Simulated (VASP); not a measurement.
OSZICAR of a VASP run on IrO$_{2}$ (rutile):

File OSZICAR:
```
       N       E                     dE             d eps       ncg     rms          rms(c)
DAV:   1     0.526441812860E+03    0.52644E+03   -0.23864E+04  3000   0.192E+03
DAV:   2     0.196213260906E+02   -0.50682E+03   -0.49659E+03  3027   0.505E+02
DAV:   3    -0.473077684487E+02   -0.66929E+02   -0.65422E+02  4492   0.175E+02
DAV:   4    -0.502002966450E+02   -0.28925E+01   -0.28568E+01  3658   0.353E+01
DAV:   5    -0.502941851968E+02   -0.93889E-01   -0.93776E-01  4035   0.662E+00    0.473E+01
DAV:   6    -0.431693789661E+02    0.71248E+01   -0.53764E+01  4513   0.641E+01    0.223E+01
DAV:   7    -0.423904082614E+02    0.77897E+00   -0.69886E+00  4555   0.312E+01    0.144E+01
DAV:   8    -0.422820575769E+02    0.10835E+00   -0.69744E-01  4659   0.912E+00    0.107E+00
DAV:   9    -0.422783328682E+02    0.37247E-02   -0.31455E-02  3731   0.140E+00    0.524E-01
DAV:  10    -0.422759930530E+02    0.23398E-02   -0.78466E-03  4210   0.107E+00    0.146E-01
DAV:  11    -0.422758765571E+02    0.11650E-03   -0.15191E-03  3637   0.272E-01    0.588E-02
DAV:  12    -0.422758850966E+02   -0.85394E-05   -0.80157E-05  4153   0.118E-01    0.318E-02
DAV:  13    -0.422758861617E+02   -0.10652E-05   -0.15688E-05  3661   0.293E-02    0.514E-03
DAV:  14    -0.422758862214E+02   -0.59690E-07   -0.61269E-07  2174   0.635E-03
   1 F= -.42275886E+02 E0= -.42276075E+02  d E =-.422759E+02
       N       E                     dE             d eps       ncg     rms          rms(c)
DAV:   1    -0.422772238668E+02   -0.13377E-02   -0.75825E-02  3035   0.259E+00    0.389E-01
DAV:   2    -0.422760068024E+02    0.12171E-02   -0.34676E-03  3198   0.445E-01    0.220E-01
DAV:   3    -0.422757931336E+02    0.21367E-03   -0.97473E-04  4045   0.304E-01    0.893E-02
DAV:   4    -0.422757931633E+02   -0.29704E-07   -0.21257E-05  3880   0.427E-02    0.393E-02
DAV:   5    -0.422757938734E+02   -0.71006E-06   -0.31824E-06  2917   0.178E-02
   2 F= -.42275794E+02 E0= -.42275995E+02  d E =0.923481E-04
       N       E                     dE             d eps       ncg     rms          rms(c)
DAV:   1    -0.422764871778E+02   -0.69401E-03   -0.27097E-02  3042   0.154E+00    0.232E-01
DAV:   2    -0.422760498702E+02    0.43731E-03   -0.12329E-03  3164   0.265E-01    0.132E-01
DAV:   3    -0.422759698554E+02    0.80015E-04   -0.34817E-04  4030   0.181E-01    0.539E-02
DAV:   4    -0.422759679671E+02    0.18883E-05   -0.75716E-06  3776   0.253E-02    0.235E-02
DAV:   5    -0.422759664620E+02    0.15050E-05   -0.10197E-06  1900   0.105E-02    0.200E-03
DAV:   6    -0.422759663620E+02    0.10002E-06   -0.34901E-07  1643   0.658E-03
   3 F= -.42275966E+02 E0= -.42276160E+02  d E =-.801406E-04
```

Question: Which electronic solver shows in the log?

Answer: It is blocked Davidson (ALGO = Normal, or the opening steps of other solvers). The INCAR had ALGO = Normal.

Question: Can the final energy be trusted as converged?

Answer: The run converged. It stopped with EDIFF = 1E-6, NELM = 100, NSW = 40 and EDIFFG = -0.02 after 3 ionic steps (PBE GGA, plane waves, VASP's PBE PAW potentials (set 64)).

The compound is IrO2 in the rutile structure. This run relaxes it. Symmetry was kept, so distortions that lower it aren't found.
